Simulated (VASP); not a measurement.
A run of VASP 6.6.1 is set up as follows.

Contents of INCAR:

```
SYSTEM = MgSnO2
PREC = Accurate
ENCUT = 520
EDIFF = 1E-6
ISMEAR = 0
SIGMA = 0.03
LREAL = .False.
LASPH = .True.
NELM = 60
ALGO = Normal
ISIF = 2
LWAVE = .False.
LCHARG = .False.
MAGMOM = 0 0 0 0 0 0 0 0 0 0 0 0 0 0 0 0 0 0 0 0 0 0 0 0
LORBIT = 11
LSORBIT = .True.
GGA_COMPAT = .False.
GGA = PE
NBANDS = 74
KPAR = 4
```

The input KPOINTS:

```
Automatic mesh
0
Gamma
  4 4 4
  0 0 0
```

Contents of POSCAR:

```
MgSnO2
1.0
    3.9006110000     -3.7823000000      0.0000000000
    3.9006110000      3.7823000000      0.0000000000
   -3.3594880000      0.0000000000      4.4338140000
Mg Sn O
2 2 4
Direct
    0.5447560000      0.4552440000      0.2500000000
    0.4552440000      0.5447560000      0.7500000000
    0.8654460000      0.1345540000      0.7500000000
    0.1345540000      0.8654460000      0.2500000000
    0.2205120000      0.5287410000      0.9318340000
    0.4712590000      0.7794880000      0.5681660000
    0.5287410000      0.2205120000      0.4318340000
    0.7794880000      0.4712590000      0.0681660000
```

File KPOINTS_OPT:

```
path GYFHZIF1,H1Y1XGN,MG
20
line-mode
reciprocal
 0.0000000000  0.0000000000  0.0000000000  G
-0.5158846990 -0.5158846990 -0.2710008879  Y

-0.5158846990 -0.5158846990 -0.2710008879  Y
-0.0390696152 -0.0390696152 -0.8969865482  F

-0.0390696152 -0.0390696152 -0.8969865482  F
-0.9926997829 -0.9926997829  1.3549847724  H

-0.9926997829 -0.9926997829  1.3549847724  H
 0.0000000000  0.0000000000  0.5000000000  Z

 0.0000000000  0.0000000000  0.5000000000  Z
-0.5000000000  0.5000000000  0.5000000000  I

-0.5000000000  0.5000000000  0.5000000000  I
-0.9609303848  0.0390696152  0.8969865482  F1

-0.0073002171  0.9926997829 -1.3549847724  H1
-0.4841153010  0.5158846990 -0.7289991121  Y1

-0.4841153010  0.5158846990 -0.7289991121  Y1
-0.5000000000  0.5000000000  0.0000000000  X

-0.5000000000  0.5000000000  0.0000000000  X
 0.0000000000  0.0000000000  0.0000000000  G

 0.0000000000  0.0000000000  0.0000000000  G
-0.5000000000  0.0000000000 -0.5000000000  N

-0.5000000000  0.0000000000  0.0000000000  M
 0.0000000000  0.0000000000  0.0000000000  G
```

Potentials or basis: VASP PAW PBE potentials, release 64 (Mg, Sn_d, O).

Launch:

```console
$ cat potpaw_PBE.64/Mg/POTCAR potpaw_PBE.64/Sn_d/POTCAR potpaw_PBE.64/O/POTCAR > POTCAR
$ mpirun -np 4 vasp_ncl > vasp.out
```

Question: Predict the largest force.

Answer: 0.025 eV/Å.

Question: Predict the pressure.

Answer: 0.2 GPa.

Forces in eV/Å, atoms in the order of the input:
```
Mg   0.000  0.008  0.000
Mg   0.000 -0.008  0.000
Sn   0.000  0.025  0.000
Sn   0.000 -0.025  0.000
O    0.000 -0.001  0.008
O    0.000 -0.001 -0.008
O    0.000  0.001  0.008
O    0.000  0.001 -0.008
```

Timing: the PBE band structure with spin-orbit coupling behind this (8 atoms in its input) took 13 min of wall time on 4 MPI ranks of AMD EPYC 9R14 (Zen 4). The host was shared with other jobs, which can slow a run.
